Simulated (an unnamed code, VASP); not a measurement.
# PtSe2 in two plane-wave programs, part 2 of 2

One calculation is typed for both programs; each brings its own data sets. How far apart do they land? The cell is taken from a series of runs on this material, whose earlier steps may have relaxed, scaled, displaced or heated it; both programs get it as it stands.

VASP 6.6.1 and the unnamed code.

So far: The starting structure; the unnamed code: zone-centre phonons, PBE.

**3. VASP: zone-centre phonons, PBE**

Level of this step: PBE; plane waves and PAW (Pt, Se) (VASP).

The same cell, functional, mesh and smearing now go to VASP, with its own data sets.

Lines of VASP's logs that name or quote its potential files are left out.

Contents of INCAR:

```
SYSTEM = PtSe2
PREC = Accurate
ENCUT = 500
EDIFF = 1E-08
NELM = 120
ISMEAR = 1
SIGMA = 0.2
LREAL = .FALSE.
ALGO = Normal
GGA = PE
NBANDS = 17
LASPH = .TRUE.
LORBIT = 11
LWAVE = .FALSE.
LCHARG = .FALSE.
ISIF = 2
IBRION = 8
GGA_COMPAT = .FALSE.
NELMDL = -8
KPAR = 2
```

Contents of POSCAR:

```
PtSe2
1.0
    3.6356522759      0.0000000000      0.0000000000
   -1.8178261380      3.1170815580      0.0000000000
    0.0000000000      0.0000000000     30.4600000000
Pt Se
1 2
Direct
    0.3315966090      0.6631932179      0.3282994091
    0.6675350289      0.3350700577      0.3770196813
    0.6675350289      0.3350700577      0.2795791368
```

Contents of KPOINTS:

```
Automatic mesh
0
Gamma
15 15 1
0 0 0
```

PAW data sets: Pt and Se (PBE family, release 64).

Launch:

```console
$ mpirun -np 2 vasp_std
```

Numbers of over 12 decimals in the logs are rounded to 6 here.

Output:

```text
[banner, memory and clock lines left out]
running    2 mpi-ranks, on    1 nodes
 distrk:  each k-point on    1 cores,    2 groups
 distr:  one band on    1 cores,    1 groups

 POSCAR found type information on POSCAR PtSe
 POSCAR found :  2 types and       3 ions
 LDA part: xc-table for (Slater+PW92), standard interpolation
 POSCAR, INCAR and KPOINTS ok, starting setup
 FFT: planning ... GRIDC
 FFT: planning ... GRID_SOFT
 FFT: planning ... GRID
 WAVECAR not read
 entering main loop
       N       E                     dE             d eps       ncg     rms          rms(c)
DAV:   1     0.170292410821E+03    0.17029E+03   -0.66465E+03  2176   0.877E+02
DAV:   2     0.588096629372E+01   -0.16441E+03   -0.15655E+03  3636   0.155E+02
DAV:   3    -0.131597028018E+02   -0.19041E+02   -0.18809E+02  2703   0.673E+01
DAV:   4    -0.135063246197E+02   -0.34662E+00   -0.34474E+00  2925   0.106E+01
DAV:   5    -0.135116746564E+02   -0.53500E-02   -0.53485E-02  2993   0.129E+00
DAV:   6    -0.135118242042E+02   -0.14955E-03   -0.14954E-03  3027   0.196E-01
DAV:   7    -0.135118293771E+02   -0.51730E-05   -0.51731E-05  3226   0.304E-02
DAV:   8    -0.135118294910E+02   -0.11390E-06   -0.11381E-06  3124   0.361E-03    0.127E+01
DAV:   9    -0.131581722811E+02    0.35366E+00   -0.44883E+00  2930   0.162E+01    0.832E+00
DAV:  10    -0.130578615336E+02    0.10031E+00   -0.19451E+00  2662   0.130E+01    0.352E+00
DAV:  11    -0.129323248736E+02    0.12554E+00   -0.36499E-01  2640   0.517E+00    0.403E-01
DAV:  12    -0.129323345210E+02   -0.96474E-05   -0.27025E-02  2854   0.112E+00    0.206E-01
DAV:  13    -0.129322583093E+02    0.76212E-04   -0.95214E-04  2898   0.218E-01    0.114E-01
DAV:  14    -0.129322294327E+02    0.28877E-04   -0.10654E-04  2869   0.685E-02    0.430E-02
[...]
DAV:  23    -0.129323090417E+02   -0.13745E-05   -0.30993E-08  2220   0.446E-04    0.295E-04
DAV:  24    -0.129323095643E+02   -0.52255E-06   -0.13991E-08  2197   0.264E-04    0.104E-04
DAV:  25    -0.129323097802E+02   -0.21598E-06   -0.19721E-09  2293   0.200E-04    0.762E-05
DAV:  26    -0.129323099410E+02   -0.16072E-06   -0.13007E-09  2249   0.157E-04    0.693E-05
DAV:  27    -0.129323100031E+02   -0.62141E-07    0.57401E-10  2270   0.522E-05    0.142E-05
DAV:  28    -0.129323100386E+02   -0.35541E-07    0.59881E-10  2230   0.691E-05    0.329E-05
DAV:  29    -0.129323100537E+02   -0.15079E-07    0.73884E-10  2206   0.396E-05    0.417E-06
DAV:  30    -0.129323100595E+02   -0.57908E-08    0.79648E-10  1869   0.146E-05
   1 F= -.12932310E+02 E0= -.12933056E+02  d E =0.223789E-02
 Linear response reoptimize wavefunctions to high precision
DAV:   1    -0.129323100615E+02   -0.19459E-08    0.81110E-10  1994   0.801E-06
DAV:   2    -0.129323100615E+02   -0.11823E-10    0.81292E-10  2290   0.175E-06
 Linear response DOF=           6
 Linear response progress:
  Degree of freedom:   1/  6
       N       E                     dE             d eps       ncg     rms          rms(c)
RMM:   1    -0.257198719877E+00   -0.25720E+00   -0.27816E-01  6941   0.326E+00
RMM:   2    -0.251673089607E+00    0.55256E-02   -0.71927E-03  5949   0.487E-01    0.182E-01
RMM:   3    -0.251717299601E+00   -0.44210E-04   -0.36260E-04  5855   0.111E-01    0.111E-01
RMM:   4    -0.252348069446E+00   -0.63077E-03   -0.53382E-04  6189   0.126E-01    0.220E-02
RMM:   5    -0.252312716202E+00    0.35353E-04   -0.29300E-05  6156   0.337E-02    0.857E-03
RMM:   6    -0.252308671514E+00    0.40447E-05   -0.46409E-06  6342   0.118E-02    0.165E-03
RMM:   7    -0.252295807032E+00    0.12864E-04   -0.10505E-06  6529   0.537E-03    0.982E-04
RMM:   8    -0.252287927822E+00    0.78792E-05    0.17094E-07  6416   0.166E-03    0.141E-04
RMM:   9    -0.252286428964E+00    0.14989E-05   -0.11409E-07  6890   0.362E-04    0.611E-05
RMM:  10    -0.252286271920E+00    0.15704E-06   -0.22451E-07  6814   0.139E-04    0.288E-05
RMM:  11    -0.252286537058E+00   -0.26514E-06   -0.13596E-07  7151   0.472E-05    0.228E-05
RMM:  12    -0.252286872621E+00   -0.33556E-06   -0.18460E-08  6743   0.345E-05    0.400E-06
RMM:  13    -0.252286933979E+00   -0.61358E-07   -0.36018E-08  7065   0.184E-05    0.266E-06
RMM:  14    -0.252286920781E+00    0.13197E-07   -0.15310E-08  6528   0.963E-06    0.166E-06
RMM:  15    -0.252286901433E+00    0.19348E-07   -0.45192E-09  6122   0.880E-06    0.200E-07
RMM:  16    -0.252286903875E+00   -0.24411E-08   -0.35763E-09  5080   0.772E-06    0.129E-07
 first order change of Fermi-energy   0.86446E-03
 force on displaced ion       1 direction 1 :  -3.962  -0.080   0.000
 Linear response progress:
  Degree of freedom:   2/  6
       N       E                     dE             d eps       ncg     rms          rms(c)
RMM:   1    -0.256708711007E+00   -0.25671E+00   -0.27686E-01  3944   0.326E+00
RMM:   2    -0.251617579681E+00    0.50911E-02   -0.71554E-03  3391   0.485E-01    0.181E-01
RMM:   3    -0.251645998232E+00   -0.28419E-04   -0.36587E-04  3307   0.113E-01    0.110E-01
RMM:   4    -0.252261297235E+00   -0.61530E-03   -0.53639E-04  3583   0.127E-01    0.226E-02
RMM:   5    -0.252231625034E+00    0.29672E-04   -0.30494E-05  3544   0.343E-02    0.932E-03
RMM:   6    -0.252226003515E+00    0.56215E-05   -0.62369E-06  3706   0.138E-02    0.331E-03
RMM:   7    -0.252221913729E+00    0.40898E-05   -0.62840E-07  3699   0.504E-03    0.963E-04
[...]
RMM:  19    -0.252204606753E+00    0.19131E-08   -0.82984E-10  3586   0.933E-06    0.201E-07
 first order change of Fermi-energy   0.36136E-01
 force on displaced ion       1 direction 2 :   0.000  -4.100   0.000
 Linear response progress:
  Degree of freedom:   3/  6
       N       E                     dE             d eps       ncg     rms          rms(c)
RMM:   1    -0.292419844442E+00   -0.29242E+00   -0.25864E-01  4081   0.321E+00
RMM:   2    -0.286102374627E+00    0.63175E-02   -0.74163E-03  3444   0.543E-01    0.238E-01
RMM:   3    -0.286266405233E+00   -0.16403E-03   -0.15209E-03  3884   0.164E-01    0.156E-01
RMM:   4    -0.285929080024E+00    0.33733E-03   -0.72983E-04  3825   0.105E-01    0.108E-01
RMM:   5    -0.286284256858E+00   -0.35518E-03   -0.20659E-04  3792   0.778E-02    0.825E-03
RMM:   6    -0.286283508261E+00    0.74860E-06   -0.52670E-06  3835   0.137E-02    0.449E-03
RMM:   7    -0.286278994577E+00    0.45137E-05   -0.22495E-06  3781   0.778E-03    0.112E-03
RMM:   8    -0.286274839790E+00    0.41548E-05   -0.19621E-07  3774   0.239E-03    0.687E-04
RMM:   9    -0.286271411776E+00    0.34280E-05   -0.72648E-08  3871   0.102E-03    0.153E-04
RMM:  10    -0.286272297496E+00   -0.88572E-06   -0.14383E-07  3890   0.245E-04    0.110E-04
RMM:  11    -0.286273244426E+00   -0.94693E-06   -0.75366E-07  3857   0.417E-04    0.508E-05
RMM:  12    -0.286272993225E+00    0.25120E-06   -0.29175E-06  4038   0.107E-04    0.352E-05
RMM:  13    -0.286272709808E+00    0.28342E-06   -0.49360E-07  4013   0.115E-04    0.168E-05
RMM:  14    -0.286272659185E+00    0.50623E-07   -0.71281E-07  4105   0.105E-04    0.138E-05
RMM:  15    -0.286272672316E+00   -0.13132E-07   -0.10381E-08  4084   0.556E-05    0.532E-06
RMM:  16    -0.286272696632E+00   -0.24316E-07    0.34242E-08  4056   0.312E-05    0.351E-06
RMM:  17    -0.286272735932E+00   -0.39299E-07    0.17496E-07  4029   0.271E-05    0.334E-06
RMM:  18    -0.286272735042E+00    0.88973E-09    0.59259E-09  3830   0.145E-05    0.170E-06
 first order change of Fermi-energy   0.18005E-03
 force on displaced ion       1 direction 3 :   0.000  -0.001  -5.774
 Linear response progress:
  Degree of freedom:   4/  6
       N       E                     dE             d eps       ncg     rms          rms(c)
RMM:   1    -0.741808119775E-01   -0.74181E-01    0.52030E-02  9302   0.149E+00
RMM:   2    -0.733954733577E-01    0.78534E-03   -0.21649E-03  5949   0.237E-01    0.944E-02
RMM:   3    -0.733499400316E-01    0.45533E-04   -0.99346E-05  6271   0.534E-02    0.543E-02
RMM:   4    -0.733684411479E-01   -0.18501E-04   -0.34075E-05  6745   0.348E-02    0.877E-03
RMM:   5    -0.733767383407E-01   -0.82972E-05   -0.45948E-06  6882   0.910E-03    0.562E-03
RMM:   6    -0.733781778021E-01   -0.14395E-05   -0.54548E-07  6830   0.477E-03    0.123E-03
RMM:   7    -0.733776367109E-01    0.54109E-06   -0.30549E-07  6919   0.157E-03    0.415E-04
RMM:   8    -0.733772450099E-01    0.39170E-06   -0.33151E-07  6950   0.554E-04    0.108E-04
RMM:   9    -0.733772424294E-01    0.25805E-08    0.18641E-08  7026   0.142E-04    0.381E-05
 first order change of Fermi-energy  -0.46971E-03
 force on displaced ion       2 direction 1 :  -2.581  -0.023  -0.024
 Linear response progress:
  Degree of freedom:   5/  6
       N       E                     dE             d eps       ncg     rms          rms(c)
RMM:   1    -0.739778669833E-01   -0.73978E-01    0.49416E-02  5184   0.148E+00
RMM:   2    -0.731205468699E-01    0.85732E-03   -0.21323E-03  3352   0.236E-01    0.918E-02
RMM:   3    -0.730730726331E-01    0.47474E-04   -0.98206E-05  3533   0.529E-02    0.528E-02
RMM:   4    -0.730838020149E-01   -0.10729E-04   -0.38049E-05  3827   0.339E-02    0.942E-03
RMM:   5    -0.730877466589E-01   -0.39446E-05   -0.46290E-06  3908   0.960E-03    0.581E-03
RMM:   6    -0.730917679603E-01   -0.40213E-05   -0.14825E-06  3864   0.493E-03    0.127E-03
RMM:   7    -0.730913433418E-01    0.42462E-06    0.23726E-07  3912   0.168E-03    0.524E-04
RMM:   8    -0.730910742992E-01    0.26904E-06    0.10531E-07  3929   0.634E-04    0.282E-04
RMM:   9    -0.730907301129E-01    0.34419E-06   -0.13031E-08  3885   0.363E-04    0.632E-05
RMM:  10    -0.730907512708E-01   -0.21158E-07   -0.24903E-08  3953   0.857E-05    0.279E-05
RMM:  11    -0.730907945286E-01   -0.43258E-07   -0.12103E-08  3893   0.598E-05    0.104E-05
RMM:  12    -0.730908066853E-01   -0.12157E-07   -0.35776E-08  3911   0.288E-05    0.685E-06
RMM:  13    -0.730908121028E-01   -0.54175E-08    0.65360E-09  3933   0.359E-05    0.376E-06
 first order change of Fermi-energy  -0.19377E-01
 force on displaced ion       2 direction 2 :   0.000  -2.584   0.032
 Linear response progress:
  Degree of freedom:   6/  6
       N       E                     dE             d eps       ncg     rms          rms(c)
RMM:   1    -0.117208658694E+00   -0.11721E+00    0.53380E-02  4844   0.145E+00
RMM:   2    -0.116354692871E+00    0.85397E-03   -0.20873E-03  3499   0.250E-01    0.216E-01
RMM:   3    -0.116165663722E+00    0.18903E-03   -0.37532E-04  3844   0.869E-02    0.126E-01
RMM:   4    -0.116204428741E+00   -0.38765E-04   -0.62533E-04  3988   0.960E-02    0.977E-02
RMM:   5    -0.115946174503E+00    0.25825E-03   -0.15308E-04  3878   0.503E-02    0.885E-03
RMM:   6    -0.115955445191E+00   -0.92707E-05   -0.43814E-06  3894   0.104E-02    0.454E-03
RMM:   7    -0.115961216185E+00   -0.57710E-05   -0.11203E-06  3865   0.623E-03    0.184E-03
RMM:   8    -0.115961107091E+00    0.10909E-06   -0.11569E-07  3868   0.161E-03    0.531E-04
RMM:   9    -0.115960868438E+00    0.23865E-06   -0.53333E-08  3910   0.605E-04    0.170E-04
RMM:  10    -0.115961387861E+00   -0.51942E-06   -0.98538E-08  3931   0.264E-04    0.912E-05
RMM:  11    -0.115962520568E+00   -0.11327E-05   -0.46485E-07  3873   0.272E-04    0.517E-05
RMM:  12    -0.115963331764E+00   -0.81120E-06   -0.14739E-06  4059   0.224E-04    0.256E-05
RMM:  13    -0.115963605780E+00   -0.27402E-06   -0.18023E-07  3990   0.101E-04    0.174E-05
RMM:  14    -0.115963709095E+00   -0.10332E-06   -0.56920E-07  4083   0.702E-05    0.830E-06
RMM:  15    -0.115963736017E+00   -0.26922E-07   -0.11676E-07  4079   0.317E-05    0.628E-06
RMM:  16    -0.115963751508E+00   -0.15490E-07   -0.19271E-07  4043   0.305E-05    0.394E-06
RMM:  17    -0.115963754165E+00   -0.26574E-08   -0.47905E-08  3817   0.177E-05    0.237E-06
 first order change of Fermi-energy  -0.80888E+00
 force on displaced ion       2 direction 3 :  -0.000   0.076  -6.886
 Linear response finished
```

Parts of OUTCAR (step 3):

```text
ion  position               nearest neighbor table
   1  0.332  0.663  0.328-   2 2.56   2 2.56   3 2.56   3 2.56   2 2.57   3 2.57
   2  0.668  0.335  0.377-   1 2.56   1 2.56   1 2.57
   3  0.668  0.335  0.280-   1 2.56   1 2.56   1 2.57

  LATTYP: Found a base centered orthorhombic cell.
 ALAT       =     3.6356522759
 B/A-ratio  =     1.7147302995
 C/A-ratio  =     8.3781389661

 Subroutine GETGRP returns: Found  4 space group operations
 (whereof  2 operations were pure point group operations)

The static configuration has the point symmetry C_1h.
 The point group associated with its full space group is C_2v.

 Found     64 irreducible k-points:

   k-points           NKPTS =     64   k-points in BZ     NKDIM =     64   number of bands    NBANDS=     17

   dimension x,y,z NGX =    28 NGY =   28 NGZ =  224
   dimension x,y,z NGXF=    56 NGYF=   56 NGZF=  448

   ENCUT  =  500.0 eV  36.75 Ry    6.06 a.u.   6.63  6.58 55.54*2*pi/ulx,y,z

   NELECT =      22.0000    total number of electrons

 k-points in reciprocal lattice and weights: Automatic mesh
   0.00000000  0.00000000  0.00000000       0.004
   0.06666667 -0.00000000  0.00000000       0.018
   0.13333333 -0.00000000  0.00000000       0.018
   0.20000000 -0.00000000  0.00000000       0.018
   0.26666667 -0.00000000  0.00000000       0.018
   0.33333333  0.00000000  0.00000000       0.018
   0.40000000 -0.00000000  0.00000000       0.018
   0.46666667 -0.00000000  0.00000000       0.018
   0.00000000  0.06666667  0.00000000       0.009
[...]
0.00000000  0.46666667  0.00000000       0.009
   0.06666667  0.46666667  0.00000000       0.009

 average (electrostatic) potential at core
       1 -77.3464       2 -62.0825       3 -62.0825

  Total        0.1186759      0.2700300     -0.0096600     -0.0000000      0.0000000      0.0000000
  in kB        0.5508238      1.2533208     -0.0448359     -0.0000000      0.0000000      0.0000000
  external PRESSURE =       0.5864362 kB  Pullay stress =       0.0000000 kB

  energy-cutoff  :      500.00
  volume of cell :      345.19
      direct lattice vectors                 reciprocal lattice vectors
     3.635652276  0.000000000  0.000000000     0.275053807  0.160406454  0.000000000
    -1.817826138  3.117081558  0.000000000     0.000000000  0.320812908  0.000000000
     0.000000000  0.000000000 30.460000000     0.000000000  0.000000000  0.032829941

 POSITION                                       TOTAL-FORCE (eV/Angst)
 -----------------------------------------------------------------------------------
      0.00000      2.06723     10.00000        -0.000000      0.001814      0.000000
      1.81783      1.04444     11.48402         0.000000     -0.000907      0.001197
      1.81783      1.04444      8.51598         0.000000     -0.000907     -0.001197
 -----------------------------------------------------------------------------------
    total drift:                               -0.000000      0.000076      0.000001

 Eigenvectors and eigenvalues of the dynamical matrix
 ----------------------------------------------------

   1 f  =    5.802503 THz    36.458200 2PiTHz  193.550658 cm-1    23.997212 meV
             X         Y         Z           dx          dy          dz
      0.000000  2.067227 10.000000    -0.000000    0.009606   -0.000000
      1.817826  1.044441 11.484019     0.000000   -0.007398   -0.707035
      1.817826  1.044441  8.515981     0.000000   -0.007398    0.707035

   2 f  =    4.035369 THz    25.354973 2PiTHz  134.605433 cm-1    16.688939 meV
             X         Y         Z           dx          dy          dz
      0.000000  2.067227 10.000000     0.000000   -0.000000    0.663938
      1.817826  1.044441 11.484019    -0.000000    0.080588   -0.522589
      1.817826  1.044441  8.515981     0.000000   -0.080588   -0.522589

   3 f  =    3.388749 THz    21.292135 2PiTHz  113.036483 cm-1    14.014731 meV
             X         Y         Z           dx          dy          dz
      0.000000  2.067227 10.000000    -0.000000    0.668606    0.000000
      1.817826  1.044441 11.484019     0.000000   -0.525721    0.010043
      1.817826  1.044441  8.515981     0.000000   -0.525721   -0.010043

   4 f  =    3.330702 THz    20.927419 2PiTHz  111.100266 cm-1    13.774671 meV
             X         Y         Z           dx          dy          dz
      0.000000  2.067227 10.000000    -0.668884   -0.000000    0.000000
      1.817826  1.044441 11.484019     0.525640    0.000000   -0.000000
      1.817826  1.044441  8.515981     0.525640    0.000000    0.000000

   5 f  =    3.138053 THz    19.716968 2PiTHz  104.674177 cm-1    12.977938 meV
             X         Y         Z           dx          dy          dz
      0.000000  2.067227 10.000000     0.000000   -0.000000    0.000000
      1.817826  1.044441 11.484019     0.707107   -0.000000   -0.000000
      1.817826  1.044441  8.515981    -0.707107    0.000000   -0.000000

   6 f  =    3.091484 THz    19.424370 2PiTHz  103.120822 cm-1    12.785347 meV
             X         Y         Z           dx          dy          dz
      0.000000  2.067227 10.000000    -0.000000   -0.000000   -0.076194
      1.817826  1.044441 11.484019     0.000000    0.702500    0.059930
      1.817826  1.044441  8.515981    -0.000000   -0.702500    0.059930

   7 f/i=    0.000134 THz     0.000845 2PiTHz    0.004484 cm-1     0.000556 meV
             X         Y         Z           dx          dy          dz
      0.000000  2.067227 10.000000     0.743367   -0.000000   -0.000000
      1.817826  1.044441 11.484019     0.472972   -0.000000   -0.000000
      1.817826  1.044441  8.515981     0.472972   -0.000000   -0.000000

   8 f/i=    0.001171 THz     0.007357 2PiTHz    0.039058 cm-1     0.004843 meV
             X         Y         Z           dx          dy          dz
      0.000000  2.067227 10.000000     0.000000    0.743555   -0.000000
      1.817826  1.044441 11.484019     0.000000    0.472824    0.000104
      1.817826  1.044441  8.515981     0.000000    0.472824   -0.000104

   9 f/i=    0.003030 THz     0.019039 2PiTHz    0.101077 cm-1     0.012532 meV
             X         Y         Z           dx          dy          dz
      0.000000  2.067227 10.000000    -0.000000   -0.000000   -0.743896
      1.817826  1.044441 11.484019    -0.000000   -0.000029   -0.472556
      1.817826  1.044441  8.515981    -0.000000    0.000029   -0.472556

 ELASTIC MODULI CONTR FROM IONIC RELAXATION (kBar)
 Direction    XX          YY          ZZ          XY          YZ          ZX
 --------------------------------------------------------------------------------
 XX        -166.9664    -76.5872   -164.1499      0.0000      0.0000      0.0000
 YY         -76.5872   -149.0937   -158.1828      0.0000      0.0000      0.0000
 ZZ        -164.1499   -158.1828   -221.6664      0.0000      0.0000      0.0000
 XY           0.0000      0.0000      0.0000    -48.2031      0.0000     -0.0000
 YZ          -0.0000      0.0000      0.0000      0.0000    -58.4448      0.0000
 ZX           0.0000      0.0000      0.0000     -0.0000      0.0000    -62.4482
 --------------------------------------------------------------------------------
```

**4. Comparison**

Known differences besides the potentials themselves: the unnamed code cuts the interaction across the vacuum, VASP repeats the sheet without a dipole correction; the data sets hold 50 valence electrons in the unnamed code (on its PAW soft_1 files) and 22 in VASP; the cutoff is 420 eV in the unnamed code and 500 eV in VASP. Total energies have different zeros and are not compared.

Both answers:

```csv
quantity,unnamed code,VASP,difference
optical mode 1 (cm⁻¹),102.2,103.1,-0.94 %
optical mode 2 (cm⁻¹),103.4,104.7,-1.21 %
optical mode 3 (cm⁻¹),109.7,111.1,-1.31 %
optical mode 4 (cm⁻¹),111.8,113.0,-1.12 %
optical mode 5 (cm⁻¹),132.5,134.6,-1.59 %
optical mode 6 (cm⁻¹),192.8,193.6,-0.37 %
```

Modes are paired by rising frequency, not by their patterns, so a pair may set unlike modes beside each other; they are those without the splitting of longitudinal modes. Where the cell holds vacuum, a pressure given here is an average over it and none of the material.

**5. Outcome**

| Property | Result |
| --- | --- |
| r.m.s. difference of the optical zone-centre modes, each program's sorted by frequency (zone-centre phonons, PBE) | 1.4 cm⁻¹ |
| difference in optical mode 5 (zone-centre phonons, PBE) | -1.6 % |

In words: The r.m.s. difference of the optical zone-centre modes, each program's sorted by frequency is 1.4 cm⁻¹ (zone-centre phonons, PBE). The data sets hold unlike numbers of valence electrons (50 in the unnamed code and 22 in VASP), so part of the differences may come from the potentials. Among the rows given in per cent, the largest difference of the zone-centre phonons, PBE pair is in optical mode 5, -1.6 %. Such differences can come from data sets, numerical settings and the points named under the comparisons, not from the functional's error against experiment.

[Lines on the potential files, build, host, timing and source positions are cut from VASP's logs without a mark.]

[Logs are printed without paths, hosts, clocks, repeated set-up lines and the standing remarks that a program may print on its own settings, such as how far it seeks lower states.]

[Hosts, paths, dates, database ids (printed as entryN), source tags and the programs' standing remarks are cut or masked in the printed files.]

[VASP runs that did not converge can be left out without a line of their own.]
